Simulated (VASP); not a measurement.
The input files of a VASP run:

File KPOINTS:
```
Automatic mesh
0
Gamma
6 6 6
0 0 0
```

INCAR:
```
SYSTEM = YbGe2
PREC = Accurate
ENCUT = 400
EDIFF = 1E-6
NELM = 100
ALGO = Normal
LREAL = .FALSE.
LASPH = .TRUE.
ISMEAR = 1
SIGMA = 0.1
GGA = PE
LMAXMIX = 6
LWAVE = .FALSE.
LCHARG = .FALSE.
ISIF = 2
```

### POSCAR
```
YbGe2
1
    0.0000000000     3.4826101838     3.4826376822
    3.4826940588     0.0000000000     3.4826241827
    3.4827368168     3.4826227819     0.0000000000
Yb Ge
1 2
Direct
  0.0000000000   0.0000000000   0.0000000000
  0.2500000000   0.2500000000   0.2500000000
  0.7500000000   0.7500000000   0.7500000000
```

POTCAR, in this order: Yb_2 Ge_d (PBE.64 set). Program: vasp_std.

### Question
One choice in this input is risky. Which, and does it do harm here?

### Answer
The risk: the lattice vectors carry noise near SYMPREC. Here it hardly changes the results but does cost symmetry and time: VASP finds 16 symmetry operations instead of 48, and so needs 30 irreducible k-points instead of 16. The run (PBE GGA, plane waves, VASP's PBE PAW potentials (set 64)) still converges to nearly the same energy and pressure as with the exact cubic cell.
File OSZICAR:
```
       N       E                     dE             d eps       ncg     rms          rms(c)
DAV:   1     0.223561869265E+03    0.22356E+03   -0.16836E+04  1418   0.296E+03
DAV:   2     0.213044021024E+02   -0.20226E+03   -0.19921E+03  1326   0.561E+02
DAV:   3    -0.942592700251E+01   -0.30730E+02   -0.30566E+02  1656   0.162E+02
DAV:   4    -0.104465609254E+02   -0.10206E+01   -0.10203E+01  1440   0.319E+01
DAV:   5    -0.104689156157E+02   -0.22355E-01   -0.22354E-01  1602   0.525E+00    0.136E+01
DAV:   6    -0.104823043396E+02   -0.13389E-01   -0.33310E-02  1580   0.254E+00    0.794E+00
DAV:   7    -0.104969743116E+02   -0.14670E-01   -0.23705E-02  1562   0.177E+00    0.153E-01
DAV:   8    -0.104971684958E+02   -0.19418E-03   -0.36494E-03  1590   0.966E-01    0.789E-02
DAV:   9    -0.104973756775E+02   -0.20718E-03   -0.28801E-04  1624   0.134E-01    0.237E-02
DAV:  10    -0.104973952400E+02   -0.19563E-04   -0.43787E-05  1614   0.853E-02    0.644E-03
DAV:  11    -0.104973995819E+02   -0.43419E-05   -0.93989E-06  1224   0.205E-02    0.959E-04
DAV:  12    -0.104973996777E+02   -0.95773E-07   -0.25765E-07  1134   0.605E-03
   1 F= -.10497400E+02 E0= -.10497783E+02  d E =0.115002E-02
```

The structure was generated: YbGe2 was put into the fluorite type (Fm-3m), which need not be its known phase. The cell was not relaxed at this level. The 4f electrons are frozen in the core of the lanthanide potential, here as the filled shell of divalent Yb, so 4f levels and any mixed valence are missing.
